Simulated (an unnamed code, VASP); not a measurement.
# PtSe2 in two plane-wave programs, part 2 of 2

One calculation is typed for both programs; each brings its own data sets. How far apart do they land? The cell is taken from a series of runs on this material, whose earlier steps may have relaxed, scaled, displaced or heated it; both programs get it as it stands.

VASP 6.6.1 and the unnamed code.

So far: Starting point; VASP: zone-centre phonons, PBE.

### Step 3. The unnamed code: zone-centre phonons, PBE

Level of this step: the unnamed code beside VASP: Kohn-Sham DFT, plane waves, PBE (unnamed code).

The unnamed code runs on its PAW soft_1 files.

The same cell, functional, mesh and smearing now go to the unnamed code, which takes its cutoff from its data sets.

Contents of input.yaml:

```yaml
crystal:
  lattice:
    - [3.6356522759, 0.0, 0.0]
    - [-1.817826138, 3.2115385749, 0.0]
    - [0.0, 0.0, 30.46]
  atoms:
    - { symbol: Pt, position: [0.3372204302, 0.6744408604, 0.3282994091] }
    - { symbol: Se, position: [0.6647231182, 0.3294462364, 0.3759409911] }
    - { symbol: Se, position: [0.6647231182, 0.3294462364, 0.280657827] }
  periodic: [true, true, false]
kpoints:
  mp_grid: { grid: [15, 15, 1] }
hamiltonian:
  xc: pbe
  pseudopotentials: { kind: paw, paw: { folder: soft_1 } }
scf:
  occupations: { method: methfessel_paxton, width: 0.2 }
output:
  eigenvalues: true
phonons:
  method: dfpt
```

Run with:

```
dft run input.yaml --threads 4 --pin off --max-ram 16384MiB --backend cpu --events-out ev --progress --plain --runs-dir out
```

Numbers of over 12 decimals in the logs are rounded to 6 here.

The program printed:

```text
Warning: crystal.symmetry: narrowed to the stabiliser of the run's FFT grids — unitary ops 4 → 2. A phonons.method: dfpt run fills in the rows of the dynamical matrix that it does not solve by its symmetry operations, which is exact only for operations that map its FFT grids onto themselves: filled in by any other, the frequencies could depend on the order in which like atoms are typed, or, by more than the grids' own error, on where the crystal sits among the grids' points. Excluded: 2 operations. The run can therefore solve more perturbations, solve them on more k-points, or both, and cost more. [rest of the remark cut]
Engine: dft, aarch64-unknown-linux-gnu
Pseudopotentials: kind: paw
Pseudopotential: Pt, paw, valence charge 18, recommended cutoff 420 eV (normal), soft_1/Pt.paw
Pseudopotential: Se, paw, valence charge 16, recommended cutoff 420 eV (normal), soft_1/Se.paw
Functional definition: PBE
  parameter kappa = 0.804
  parameter beta = 0.066725
  exchange = pbe_x(kappa = kappa, mu = beta*pi^2/3)
  correlation = pbe_c(beta = beta)
Crystal: 3 atoms, lattice volume = 355.652 Å³
Basis set: ecut = 420 eV, 6937 PW (Γ), exchange–correlation on 50×50×432 points (8 copies of the dense FFT grid, shifted against one another)
Bands: 30, of which v1, the nominal top of the filled ones, is band 25 counted from 1 (24 counted from 0)
Symmetry: 4 space group operations
k-points: 64 of 225 (irreducible under 2 space group operations, time reversal used)
Non-local potential: Pt, projectors of the file, l = 0: 3, l = 1: 2, l = 2: 2, l = 3: 1
Non-local potential: Se, projectors of the file, l = 0: 2, l = 1: 2, l = 2: 3, l = 3: 1
PAW form: soft (Blöchl's): semilocal exchange-correlation on the pseudo side does not see the compensation charge
PAW one-centre angular grid: Pt, 590 points (default); XC on 64 Gauss nodes
PAW one-centre angular grid: Se, 590 points (default); XC on 64 Gauss nodes
Initial density: superposition of atomic densities (neutral atoms: chi_scale 0, normalization atom)
Initial wavefunctions: pseudopotential atomic-orbital guess
Functional: x = pbe(κ = 0.804, μ = 0.219515), c = pbe(β = 0.066725)
SCF iter   1: F=—  HF=-23463.235435 eV  |F-HF|=—  |Δ(HF+E_count)|=         —  Δρ=2.79e-2  dr2=3.01e0  ethr=3.10e-3  ⟨swp⟩=11.5  Hψ=10997  notcnv=0
preconditioner: auto → LDOS  [metal: Δε(μ)=0.023 eV  Ē_g=8.785 eV  σ=0.200 eV  W_gap=0.10  n_scr=24 (ndim 8)  ℏωp=9.2 eV  f_vac=0.781  D(μ)=2.46/eV (n_scr^D=10)  β→1.0]
SCF iter   2: F=—  HF=-23462.778820 eV  |F-HF|=—  |Δ(HF+E_count)|=   4.57e-1  S|Δr|=    0.00e0  Δρ=8.04e-3  dr2=2.49e-1  ethr=3.10e-3  ⟨swp⟩=3.0  Hψ=5035  notcnv=0
SCF iter   3: F=—  HF=-23462.720385 eV  |F-HF|=—  |Δ(HF+E_count)|=   5.84e-2  S|Δr|=    0.00e0  Δρ=3.55e-3  dr2=5.92e-2  ethr=4.98e-4  ⟨swp⟩=3.0  Hψ=4469  notcnv=0
SCF iter   4: F=—  HF=-23462.703512 eV  |F-HF|=—  |Δ(HF+E_count)|=   1.69e-2  S|Δr|=    0.00e0  Δρ=1.34e-3  dr2=7.45e-3  ethr=1.18e-4  ⟨swp⟩=4.0  Hψ=5234  notcnv=0
SCF iter   5: F=—  HF=-23462.702063 eV  |F-HF|=—  |Δ(HF+E_count)|=   1.45e-3  S|Δr|=    0.00e0  Δρ=2.27e-4  dr2=2.15e-4  ethr=1.49e-5  ⟨swp⟩=2.7  Hψ=3187  notcnv=0
SCF iter   6: F=—  HF=-23462.702078 eV  |F-HF|=—  |Δ(HF+E_count)|=   1.53e-5  S|Δr|=    0.00e0  Δρ=5.61e-5  dr2=1.64e-5  ethr=4.30e-7  ⟨swp⟩=3.0  Hψ=3685  notcnv=0
SCF iter   7: F=—  HF=-23462.702084 eV  |F-HF|=—  |Δ(HF+E_count)|=   6.35e-6  S|Δr|=    0.00e0  Δρ=6.68e-6  dr2=1.68e-7  ethr=3.28e-8  ⟨swp⟩=3.2  Hψ=3636  notcnv=0
SCF iter   8: F=—  HF=-23462.702179 eV  |F-HF|=—  |Δ(HF+E_count)|=   9.49e-5  S|Δr|=    0.00e0  Δρ=1.50e-6  dr2=1.09e-8  ethr=3.36e-10  ⟨swp⟩=4.0  Hψ=4779  notcnv=0
SCF iter   9: F=—  HF=-23462.702179 eV  |F-HF|=—  |Δ(HF+E_count)|=   2.44e-8  S|Δr|=    0.00e0  Δρ=4.17e-7  dr2=7.26e-10  ethr=2.18e-11  ⟨swp⟩=3.2  Hψ=4258  notcnv=0
SCF iter  10: F=—  HF=-23462.702179 eV  |F-HF|=—  |Δ(HF+E_count)|=   1.29e-8  S|Δr|=    0.00e0  Δρ=1.30e-7  dr2=8.31e-11  ethr=1.45e-12  ⟨swp⟩=3.3  Hψ=3738  notcnv=0
SCF iter  11: F=—  HF=-23462.702179 eV  |F-HF|=—  |Δ(HF+E_count)|=  5.82e-10  S|Δr|=    0.00e0  Δρ=5.32e-8  dr2=1.21e-11  ethr=1.00e-12  ⟨swp⟩=15.3  Hψ=14336  notcnv=0
SCF iter  12: F=-23462.702179 eV  HF=-23462.702179 eV  |F-HF|=1.60e-10  |Δ(HF+E_count)|=  1.27e-10  S|Δr|=    0.00e0  Δρ=1.12e-8  dr2=5.96e-13  ethr=1.00e-12  ⟨swp⟩=7.8  Hψ=9746  notcnv=0
SCF 1 converged in 12 iterations: F = -23462.702179 eV  dr2 = 5.96e-13
  greatest PAW one-centre occupation: 1.000 electrons in one spin orbital (limit 2), on the Pt atom at site 0 (counted from 0), in its partial waves of l = 0
DFPT response loops at Γ: preconditioner auto → none (partly filled bands, converged f_vac=0.783); β = 0.50; Broyden in place of MSR1
SCF converged after 12 iterations
Stability not checked: this state was not tested for a lower state beside it, because cold or Methfessel-Paxton smearing, or corrected tetrahedra, fill the levels in a way that the test cannot read (fill_not_monotonic; see scf.lower_state_search)
Free energy (F): -23462.702179 eV
Harris-Foulkes:  -23462.702179 eV  (|F-HF|=1.60e-10)
Internal energy: -23462.700117 eV  (E = F + TS)
E sigma→0 (E₀):  -23462.701664 eV
Entropy (-TS):   -0.002062 eV (-0.687 meV/atom)
Fermi energy:    -4.690799 eV
--- Per-component energies (eV) ---
  E_band       = -1842.836200
  E_kinetic    = 814.794923
  E_local      = -126836.605294  (includes V_loc(G=0)·N_el)
  E_nonlocal   = -502.827515
  E_hartree    = 62913.628203
  E_xc         = -400.355422
  E_vxc        = -449.206932  (∫ρ·V_xc dr)
  E_paw        = -13745.258396  (= ΣΔE_a)
  E_vpaw       = -696.248277  (= ΣTr[D̂ρ^β])
  E_aug_tail   = 0.000374  (compensation charges beyond the density's cutoff)
  E_ewald      = 54293.923010
  E_smearing   = -0.002062  (= −TS)
  E_closure    = -0.000000  (closes the sum)
  Σ components = -23462.702179   (vs F -23462.702179, Δ=0.00e0)
--- Band table (eV; the first three rows and the last of 64) ---
  k-point 0: bands = [... 21 lower, -7.1412, -6.0516, -4.2261, -4.1018, -4.0639, -3.8355, -2.2086, -0.4206, ... 1 higher]
  k-point 1: bands = [... 21 lower, -7.1977, -6.0016, -4.2982, -4.2862, -4.1799, -3.9392, -1.9072 (-1.9072°), -0.3589, ... 1 higher]
  k-point 2: bands = [... 21 lower, -7.3652, -5.9252, -4.7456, -4.6494, -4.2215, -4.0553, -1.2912 (-1.2912°), -0.1834, ... 1 higher]
  k-point 63: bands = [... 21 lower, -8.1118, -7.1419, -6.7972, -5.6289, -4.3218, -3.4701, -0.4492, 1.3932, ... 1 higher]
  ° read free of the cell's end (the report's vacuum.weakly_bound_levels)
--- Phonons (Γ-DFPT): 9 representative perturbations + reference, on 64 of 225 k-points (Σ response iterations 45) ---
  ASR residual: 3.684e-5 → 0.000e0 eV/Å²; symmetrization residual: 1.453e-5 eV/Å²
  The last average, over the group as it would stand without the narrowing to the FFT grids, took up to 1.206e-5 eV/Å² of the zone centre's force constants
  ASR residual per site (eV/Å²): 3.68e-5 1.56e-5 3.03e-5
  Γ frequencies (cm⁻¹): 0.00 0.00 0.00 99.57 99.81 101.76 105.12 127.20 190.69
  non-analytic LO–TO correction: not included (Born effective charges unavailable; polar crystals: no LO–TO splitting at Γ)
```

It took 4.5 min on 4 threads of Arm Neoverse V1, shared host; peak memory 2.3 GiB.

### Step 4. Comparison

Known differences besides the potentials themselves: the unnamed code cuts the interaction across the vacuum, VASP repeats the sheet without a dipole correction; the data sets hold 50 valence electrons in the unnamed code (on its PAW soft_1 files) and 22 in VASP; the cutoff is 420 eV in the unnamed code and 500 eV in VASP. Total energies have different zeros and are not compared.

Both answers:

```tsv
quantity	unnamed code	VASP	difference
optical mode 1 (cm⁻¹)	99.6	100.5	-0.93 %
optical mode 2 (cm⁻¹)	99.8	100.8	-0.94 %
optical mode 3 (cm⁻¹)	101.8	103.0	-1.17 %
optical mode 4 (cm⁻¹)	105.1	106.6	-1.41 %
optical mode 5 (cm⁻¹)	127.2	129.0	-1.42 %
optical mode 6 (cm⁻¹)	190.7	191.3	-0.31 %
```

Modes are paired by rising frequency, not by their patterns, so a pair may set unlike modes beside each other; they are those without the splitting of longitudinal modes. Where the cell holds vacuum, a pressure given here is an average over it and none of the material.

### Step 5. Results

```yaml
r_m_s_difference_of_the_optical_zone_centre_modes_each_program_s_sorted_by_frequency_zone_centre_phonons_pbe: 1.2 cm⁻¹
difference_in_optical_mode_5_zone_centre_phonons_pbe: -1.4 %
```

The r.m.s. difference of the optical zone-centre modes, each program's sorted by frequency is 1.2 cm⁻¹ (zone-centre phonons, PBE). The data sets hold unlike numbers of valence electrons (50 in the unnamed code and 22 in VASP), so part of the differences may come from the potentials. Among the rows given in per cent, the largest difference of the zone-centre phonons, PBE pair is in optical mode 5, -1.4 %. Such differences can come from data sets, numerical settings and the points named under the comparisons, not from the functional's error against experiment.

[Lines on the potential files, build, host, timing and source positions are cut from VASP's logs without a mark.]

[Logs are printed without paths, hosts, clocks, repeated set-up lines and the standing remarks that a program may print on its own settings, such as how far it seeks lower states.]

[Hosts, paths, dates, database ids (printed as entryN), source tags and the programs' standing remarks are cut or masked in the printed files.]

[VASP runs that did not converge can be left out without a line of their own.]
